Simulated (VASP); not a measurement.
```
CELL_PARAMETERS angstrom
      0.00000     3.30729     3.30729
      3.30729     0.00000     3.30729
      3.30729     3.30729     0.00000
ATOMIC_POSITIONS crystal
  Sr 0.00000 0.00000 0.00000
  Te 0.50000 0.50000 0.50000
```

Level of theory: PBEsol GGA, VASP's PBE PAW potentials (set 64) (plane waves; VASP). Numerical set-up: 480 eV cut-off, 6×6×6 Γ-centred mesh, Gaussian smearing of 0.050 eV, potentials Sr_sv Te.

Energy and stress use the plane-wave basis of the starting cell.

**Question.** The ions, cell shape and volume at an external pressure of 15.0 GPa are relaxed. Which structure does the run end with?

**Answer.** 
```
CELL_PARAMETERS angstrom
      0.00000     3.04449     3.04449
      3.04449     0.00000     3.04449
      3.04449     3.04449     0.00000
ATOMIC_POSITIONS crystal
  Sr 0.00000 0.00000 0.00000
  Te 0.50000 0.50000 0.50000
```
Space group Fm-3m (225), at a tolerance of 0.03 Å.

**Question.** How do energy and volume change from the first to the last step?

**Answer.** The energy (σ→0) changes by +300.7 meV/atom and the volume by -22.0 %, in 7 ionic steps.

The compound is SrTe in the rock salt structure. This run relaxes it under an external pressure of 15 GPa. Symmetry was kept, so distortions that lower it aren't found. Nor can the run find the CsCl structure, to which SrTe turns under pressure: rock salt is metastable here.
